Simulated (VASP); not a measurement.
# Zr3Cd (Fm-3m) in VASP: further runs

Runs on Zr3Cd. Level: PBEsol. Tasks: single point, relaxation of cell and atoms.

All numbers are computed with VASP 6.6.1; they aren't measurements. Logs are shortened: lines on timing, memory, paths and dates and some standing lists are left out, and cuts for length are marked.

**1. The cell of the first run**

It takes space group Fm-3m (No. 225, cubic). The conventional cell has a = 6.966 Å, b = 6.966 Å, c = 6.966 Å, α = 90.00°, β = 90.00°, γ = 90.00°. Cd (site symmetry m-3m) has 14 Zr at 3.02 to 3.48 Å within 4.0 Å. Zr (site symmetry m-3m) has 8 Zr at 3.02 Å and 6 Cd at 3.48 Å within 4.0 Å. Zr (site symmetry -43m) has 4 Cd at 3.02 Å and 10 Zr at 3.02 to 3.48 Å within 4.0 Å.

**2. Single point, PBEsol**

Input file INCAR:

```
SYSTEM = Zr3Cd
PREC = Accurate ; ENCUT = 500
EDIFF = 1E-6 ; ISMEAR = 0
SIGMA = 0.1 ; LREAL = .FALSE.
LASPH = .TRUE. ; NELM = 120
ALGO = Normal ; ISIF = 2
LWAVE = .FALSE. ; LCHARG = .TRUE.
GGA = PS ; LELF = .TRUE.
LVHAR = .TRUE. ; NBANDS = 32
GGA_COMPAT = .FALSE.
```

Input file KPOINTS:

```
regular mesh
0
G
  4 4 4
  0 0 0
```

Input file POSCAR:

```
Zr3Cd
1.0
    0.0000000000      3.4827817573      3.4827817573
    3.4827817573      0.0000000000      3.4827817573
    3.4827817573      3.4827817573      0.0000000000
Cd Zr
1 3
Direct
    0.0000000000      0.0000000000      0.0000000000
    0.5000000000      0.5000000000      0.5000000000
    0.2500000000      0.2500000000      0.2500000000
    0.7500000000      0.7500000000      0.7500000000
```

Potentials or basis: VASP PAW PBE potentials, release 64 (Cd, Zr_sv).

Command:

```console
$ cat potpaw_PBE.64/Cd/POTCAR potpaw_PBE.64/Zr_sv/POTCAR > POTCAR
$ mpirun -np 1 vasp_std > vasp.out
```

OUTCAR:

```text
SYSTEM = Zr3Cd
   PREC = Accurate
   ENCUT = 500
   EDIFF = 1E-6
   ISMEAR = 0
   LREAL = .FALSE.
   LASPH = .TRUE.
   NELM = 120
   ISIF = 2
   GGA = PS

 ion  position               nearest neighbor table
   1  0.000  0.000  0.000-   3 3.02   4 3.02   4 3.02   4 3.02   4 3.02   3 3.02   3 3.02   3 3.02
                             2 3.48   2 3.48   2 3.48   2 3.48   2 3.48   2 3.48
   2  0.500  0.500  0.500-   3 3.02   4 3.02   3 3.02   3 3.02   3 3.02   4 3.02   4 3.02   4 3.02
                             1 3.48   1 3.48   1 3.48   1 3.48   1 3.48   1 3.48
   3  0.250  0.250  0.250-   1 3.02   2 3.02   1 3.02   1 3.02   1 3.02   2 3.02   2 3.02   2 3.02
                             4 3.48   4 3.48   4 3.48   4 3.48   4 3.48   4 3.48
   4  0.750  0.750  0.750-   1 3.02   2 3.02   2 3.02   2 3.02   2 3.02   1 3.02   1 3.02   1 3.02
                             3 3.48   3 3.48   3 3.48   3 3.48   3 3.48   3 3.48

  LATTYP: Found a face centered cubic cell.
 ALAT       =     6.9655635146

  Lattice vectors:

 A1 = (   0.0000000000,   3.4827817573,   3.4827817573)
 A2 = (   3.4827817573,   0.0000000000,   3.4827817573)
 A3 = (   3.4827817573,   3.4827817573,   0.0000000000)

Analysis of symmetry for initial positions (statically):
=====================================================================
 Subroutine PRICEL returns:
 Original cell was already a primitive cell.

 Routine SETGRP: Setting up the symmetry group for a
 face centered cubic supercell.

 Subroutine GETGRP returns: Found 48 space group operations
 (whereof 48 operations were pure point group operations)
 out of a pool of 48 trial point group operations.

The static configuration has the point symmetry O_h .

Analysis of symmetry for dynamics (positions and initial velocities):
=====================================================================
 Subroutine PRICEL returns:
 Original cell was already a primitive cell.

 Routine SETGRP: Setting up the symmetry group for a
 face centered cubic supercell.

 Subroutine GETGRP returns: Found 48 space group operations
 (whereof 48 operations were pure point group operations)
 out of a pool of 48 trial point group operations.

The dynamic configuration has the point symmetry O_h .

 Subroutine INISYM returns: Found 48 space group operations
 (whereof 48 operations are pure point group operations),
 and found     1 'primitive' translations

----------------------------------------------------------------------------------------

                                     Primitive cell

  volume of cell :      84.4907

  direct lattice vectors                    reciprocal lattice vectors
     0.000000000  3.482781757  3.482781757    -0.143563403  0.143563403  0.143563403
     3.482781757  0.000000000  3.482781757     0.143563403 -0.143563403  0.143563403
     3.482781757  3.482781757  0.000000000     0.143563403  0.143563403 -0.143563403

  length of vectors
     4.925397196  4.925397196  4.925397196     0.248659108  0.248659108  0.248659108

  position of ions in fractional coordinates (direct lattice)
     0.000000000  0.000000000  0.000000000
     0.500000000  0.500000000  0.500000000
     0.250000000  0.250000000  0.250000000
     0.750000000  0.750000000  0.750000000

  ion indices of the primitive-cell ions
   primitive index   ion index
                 1           1
                 2           2
                 3           3
                 4           4

----------------------------------------------------------------------------------------

 KPOINTS: regular mesh

Automatic generation of k-mesh.
 Grid dimensions read from file:
 generate k-points for:    4    4    4

 Generating k-lattice:

  Cartesian coordinates                     Fractional coordinates (reciprocal lattice)
    -0.035890851  0.035890851  0.035890851     0.250000000  0.000000000  0.000000000
     0.035890851 -0.035890851  0.035890851     0.000000000  0.250000000  0.000000000
     0.035890851  0.035890851 -0.035890851     0.000000000  0.000000000  0.250000000

  Length of vectors
     0.062164777  0.062164777  0.062164777

  Shift w.r.t. Gamma in fractional coordinates (k-lattice)
     0.000000000  0.000000000  0.000000000

 Subroutine IBZKPT returns following result:
 ===========================================

 Found      8 irreducible k-points:

 Following reciprocal coordinates:
            Coordinates               Weight
  0.000000  0.000000  0.000000      1.000000
  0.250000  0.000000  0.000000      8.000000
  0.500000  0.000000  0.000000      4.000000
  0.250000  0.250000  0.000000      6.000000
  0.500000  0.250000  0.000000     24.000000
 -0.250000  0.250000  0.000000     12.000000
  0.500000  0.500000  0.000000      3.000000
 -0.250000  0.500000  0.250000      6.000000
   k-points           NKPTS =      8   k-points in BZ     NKDIM =      8   number of bands    NBANDS=     32
   number of dos      NEDOS =    301   number of ions     NIONS =      4
   total plane-waves  NPLWV =  46656
   dimension x,y,z NGX =    36 NGY =   36 NGZ =   36
   dimension x,y,z NGXF=    72 NGYF=   72 NGZF=   72
   ions per type =               1   3
   NGX,Y,Z   is equivalent  to a cutoff of  12.15, 12.15, 12.15 a.u.
   NGXF,Y,Z  is equivalent  to a cutoff of  24.30, 24.30, 24.30 a.u.
 SYSTEM =  Zr3Cd
   PREC   = accura    normal or accurate (medium, high low for compatibility)
   ISTART =      0    job   : 0-new  1-cont  2-samecut
   ICHARG =      2    charge: 1-file 2-atom 10-const
   ISPIN  =      1    spin polarized calculation?
   LNONCOLLINEAR =      F non collinear calculations
   LSORBIT =      F    spin-orbit coupling
   LASPH  =      T    aspherical Exc in radial PAW
   ENCUT  =  500.0 eV  36.75 Ry    6.06 a.u.   8.98  8.98  8.98*2*pi/ulx,y,z
   NELM   =    120;   NELMIN=  2; NELMDL= -5     # of ELM steps
   EDIFF  = 0.1E-05   stopping-criterion for ELM
   LREAL  =      F    real-space projection
   EDIFFG = 0.1E-04   stopping-criterion for IOM
   NSW    =      0    number of steps for IOM
   IBRION =     -1    ionic relax: 0-MD 1-quasi-New 2-CG
   NFREE  =      0    steps in history (QN), initial steepest desc. (CG)
   ISIF   =      2    stress and relaxation
   ISYM   =      2    0-nonsym 1-usesym 2-fastsym
   POTIM  = 0.5000    time-step for ionic-motion
   TEBEG  =    0.0;   TEEND  =   0.0 temperature during run
   PSTRESS=    0.0 pullay stress
   NELECT =      48.0000    total number of electrons
   NUPDOWN=      -1.0000    fix difference up-down
   EMIN   =  10.00;   EMAX   =-10.00  energy-range for DOS
   EFERMI =   0.00;   METHOD = LEGACY
   ISMEAR =     0;   SIGMA  =   0.10  broadening in eV -4-tet -1-fermi 0-gaus
   EFERMI_NEDOS =   21; number of points for ismear=-14 and -15
   IALGO  =     38    algorithm
   IMIX   =      4    mixing-type and parameters
     AMIX     =   0.40;   BMIX     =  1.00
     AMIX_MAG =   1.60;   BMIX_MAG =  1.00
  volume/ion in A,a.u.               =      21.12       142.54
  Fermi-wavevector in a.u.,A,eV,Ry     =   1.355873  2.562228 25.012833  1.838391
  Thomas-Fermi vector in A             =   2.482924
   LORBIT       =      0    0 simple, 1 ext, 2 COOP (PROOUT), +10 PAW based schemes
   GGA     = PS    functional components
   LHFCALC =     F    Hartree Fock is set to
   AEXX    =    0.0000 exact exchange contribution
   IVDW    =     0    specifies the selected vdW correction
   LEPSILON=     F    determine dielectric tensor
   LRPA    =     F    only Hartree local field effects (RPA)
 non-spin polarized calculation
 Gauss-broadening in eV      SIGMA  =   0.10
  energy-cutoff  :      500.00
  volume of cell :       84.49
 maximum number of plane-waves:      2180
   NGX = 17   NGY = 17   NGZ = 17

 number of electron      48.0000009 magnetization

 Free energy of the ion-electron system (eV)
  ---------------------------------------------------
  ext. energy  EPLUGINS =         0.00000000
  ---------------------------------------------------
  free energy    TOTEN  =       -28.33118771 eV

  energy without entropy =      -28.30335936  energy(sigma->0) =      -28.31727354

 E-fermi :   8.0174     XC(G=0): -11.5960

 val. band max:        7.9777616555   @ k =   0.5000   0.2500   0.0000
 cond. band min:       8.1098088763   @ k =   0.2500   0.0000   0.0000
 fundamental gap:      0.1320472208
 Fermi energy:         8.0173607199

 k-point     1 :       0.0000    0.0000    0.0000
  band No.  band energies     occupation
      1     -40.5306      2.00000
      2     -40.4457      2.00000
      3     -39.9405      2.00000
      4     -18.6811      2.00000
      5     -18.6811      2.00000
      6     -18.6811      2.00000
[... 24 lines left out ...]
     31      12.1606      0.00000
     32      12.1606      0.00000

 k-point     2 :       0.2500    0.0000    0.0000
  band No.  band energies     occupation
      1     -40.5116      2.00000
      2     -40.4535      2.00000
      3     -39.9526      2.00000
      4     -18.7809      2.00000
      5     -18.7570      2.00000
      6     -18.7570      2.00000
[... 24 lines left out ...]
     31      11.9721      0.00000
     32      12.3780      0.00000

 k-point     3 :       0.5000    0.0000    0.0000
  band No.  band energies     occupation
      1     -40.4808      2.00000
      2     -40.4725      2.00000
      3     -39.9653      2.00000
      4     -18.7963      2.00000
      5     -18.7963      2.00000
      6     -18.7402      2.00000
[... 24 lines left out ...]
     31      11.7858      0.00000
     32      11.9557      0.00000

 k-point     4 :       0.2500    0.2500    0.0000
  band No.  band energies     occupation
      1     -40.5066      2.00000
      2     -40.4545      2.00000
      3     -39.9568      2.00000
      4     -18.8577      2.00000
      5     -18.8577      2.00000
      6     -18.6905      2.00000
[... 24 lines left out ...]
     31      12.0436      0.00000
     32      12.4148      0.00000

 k-point     5 :       0.5000    0.2500    0.0000
  band No.  band energies     occupation
      1     -40.4824      2.00000
      2     -40.4664      2.00000
      3     -39.9701      2.00000
      4     -18.8854      2.00000
      5     -18.8782      2.00000
      6     -18.7221      2.00000
[... 24 lines left out ...]
     31      11.3801      0.00000
     32      12.0894      0.00000

 k-point     6 :      -0.2500    0.2500    0.0000
  band No.  band energies     occupation
      1     -40.4897      2.00000
      2     -40.4633      2.00000
      3     -39.9655      2.00000
      4     -18.8518      2.00000
      5     -18.8041      2.00000
      6     -18.7572      2.00000
[... 24 lines left out ...]
     31      11.7684      0.00000
     32      12.3012      0.00000

 k-point     7 :       0.5000    0.5000    0.0000
  band No.  band energies     occupation
      1     -40.4811      2.00000
      2     -40.4632      2.00000
      3     -39.9748      2.00000
      4     -18.9471      2.00000
      5     -18.9471      2.00000
      6     -18.7348      2.00000
[... 24 lines left out ...]
     31      11.5653      0.00000
     32      11.6216      0.00000

 k-point     8 :      -0.2500    0.5000    0.2500
  band No.  band energies     occupation
      1     -40.4722      2.00000
      2     -40.4722      2.00000
      3     -39.9748      2.00000
      4     -18.9636      2.00000
      5     -18.7489      2.00000
      6     -18.7489      2.00000
[... 24 lines left out ...]
     31      11.3176      0.00000
     32      11.5863      0.00000

------------------------ aborting loop because EDIFF is reached ----------------------------------------

  FORCE on cell =-STRESS in cart. coord.  units (eV):
  Direction    XX          YY          ZZ          XY          YZ          ZX
  --------------------------------------------------------------------------------------
  -------------------------------------------------------------------------------------
  Total        0.1503586      0.1503586      0.1503586     -0.0000000      0.0000000     -0.0000000
  in kB        2.8512155      2.8512155      2.8512155     -0.0000000      0.0000000     -0.0000000
  external PRESSURE =       2.8512155 kB  Pullay stress =       0.0000000 kB

 VOLUME and BASIS-vectors are now :
 -----------------------------------------------------------------------------
  energy-cutoff  :      500.00
  volume of cell :       84.49
      direct lattice vectors                 reciprocal lattice vectors
     0.000000000  3.482781757  3.482781757    -0.143563403  0.143563403  0.143563403
     3.482781757  0.000000000  3.482781757     0.143563403 -0.143563403  0.143563403
     3.482781757  3.482781757  0.000000000     0.143563403  0.143563403 -0.143563403

 POSITION                                       TOTAL-FORCE (eV/Angst)
 -----------------------------------------------------------------------------------
      0.00000      0.00000      0.00000        -0.000000     -0.000000      0.000000
      3.48278      3.48278      3.48278        -0.000000     -0.000000      0.000000
      1.74139      1.74139      1.74139         0.000000      0.000000      0.000000
      5.22417      5.22417      5.22417        -0.000000     -0.000000     -0.000000
 -----------------------------------------------------------------------------------
    total drift:                                0.000000      0.000000      0.000000

  FREE ENERGIE OF THE ION-ELECTRON SYSTEM (eV)
  ---------------------------------------------------
  free  energy   TOTEN  =       -28.3311877143 eV

  energy  without entropy=      -28.3033593613  energy(sigma->0) =      -28.31727354
```

It took 50 s on 1 thread of Intel Xeon 8259CL, shared host; peak memory 0.21 GiB.

Results:

```yaml
Free_energy: -28.3312 eV
Pressure: 0.3 GPa
Band_gap_on_the_k_mesh: zero (bands 24 and 25 overlap by 0.36 eV)
```

Caveat: the k points lie up to 0.39 Å⁻¹ apart; the PAW data sets were made with another functional, which shifts forces and pressure a little.

**3. Relaxation of cell and atoms, PBEsol**

This run uses another cell than the first one, of 22.09 Å³/atom.

Input file INCAR:

```
SYSTEM = Zr3Cd
PREC     = Accurate       ! precision mode
ENCUT    = 500            ! plane-wave cutoff, eV
EDIFF    = 1E-7           ! SCF threshold, eV
ISMEAR   = 0              ! smearing method
SIGMA    = 0.1            ! smearing width, eV
LREAL    = .False.        ! projectors in reciprocal space
LASPH    = .True.         ! aspherical terms in the spheres
NELM     = 120            ! most SCF steps
ALGO     = Normal         ! electronic algorithm
ISIF     = 3              ! what is computed and relaxed
LWAVE    = .False.        ! write WAVECAR
LCHARG   = .False.        ! write CHGCAR
GGA      = PS             ! functional
IBRION   = 2              ! ionic algorithm
NSW      = 60             ! ionic steps
EDIFFG   = -0.01          ! ionic threshold
GGA_COMPAT= .False.      
NELMIN   = 4
```

Input file KPOINTS:

```
regular mesh
0
Gamma
  4 4 4
  0 0 0
```

Input file POSCAR:

```
Zr3Cd
1.0
    0.0000000000      3.5350000000      3.5350000000
    3.5350000000      0.0000000000      3.5350000000
    3.5350000000      3.5350000000      0.0000000000
Cd Zr
1 3
Direct
    0.0000000000      0.0000000000      0.0000000000
    0.5000000000      0.5000000000      0.5000000000
    0.2500000000      0.2500000000      0.2500000000
    0.7500000000      0.7500000000      0.7500000000
```

Potentials or basis: VASP PAW PBE potentials, release 64 (Cd, Zr_sv).

Command:

```console
$ cat potpaw_PBE.64/Cd/POTCAR potpaw_PBE.64/Zr_sv/POTCAR > POTCAR
$ mpirun -np 1 vasp_std > vasp.out
```

Wall time 2 min (1 thread of Intel Xeon 8259CL, shared host); peak memory 0.22 GiB.

Results (log left out):

| Quantity | Value |
| --- | --- |
| Free energy | -28.3326 eV |
| Relaxed volume | 21.18 Å³/atom |
| Relaxed cell | a = 4.930 Å, b = 4.930 Å, c = 4.930 Å, α = 60.00°, β = 60.00°, γ = 60.00° |
| Space group after relaxing (to 0.1 Å) | Fm-3m (No. 225) |
| Energy gained by relaxing | 11.4 meV/atom |
| Ionic steps | 3 |
| Pressure after relaxing | 0.0 GPa |
| Band gap on the k mesh | zero (bands 24 and 25 overlap by 0.36 eV) |

The path:
| step | energy change (eV) | largest force (eV/Å) | pressure (GPa) | volume (Å³) |
| --- | --- | --- | --- | --- |
| 1 | 0.0000 | 0.0000 | -3.88 | 88.35 |
| 2 | -0.0090 | 0.0000 | 3.97 | 81.68 |
| 3 | -0.0456 | 0.0000 | -0.02 | 84.74 |

Final structure:
```
CELL_PARAMETERS angstrom
0.00000 3.48618 3.48618
3.48618 0.00000 3.48618
3.48618 3.48618 0.00000
ATOMIC_POSITIONS crystal
Cd 0.00000 0.00000 0.00000
Zr 0.50000 0.50000 0.50000
Zr 0.25000 0.25000 0.25000
Zr 0.75000 0.75000 0.75000
```

Levels at points of the mesh, in eV from the Fermi level:
```
           k point  band 20  band 21  band 22  band 23  band 24  band 25  band 26  band 27  band 28
(0.00, 0.00, 0.00)    -1.67    -1.58    -1.58    -1.58     0.21     0.21     0.21     3.65     3.65
(0.50, 0.00, 0.00)    -1.84    -1.84    -0.73    -0.57    -0.57     0.45     0.45     1.43     1.54
(0.50, 0.50, 0.00)    -1.87    -1.40    -0.55    -0.23    -0.23     0.17     0.17     1.54     1.62
```

Caveat: the k points lie up to 0.39 Å⁻¹ apart in the final cell; the PAW data sets were made with another functional, which shifts forces and pressure a little.
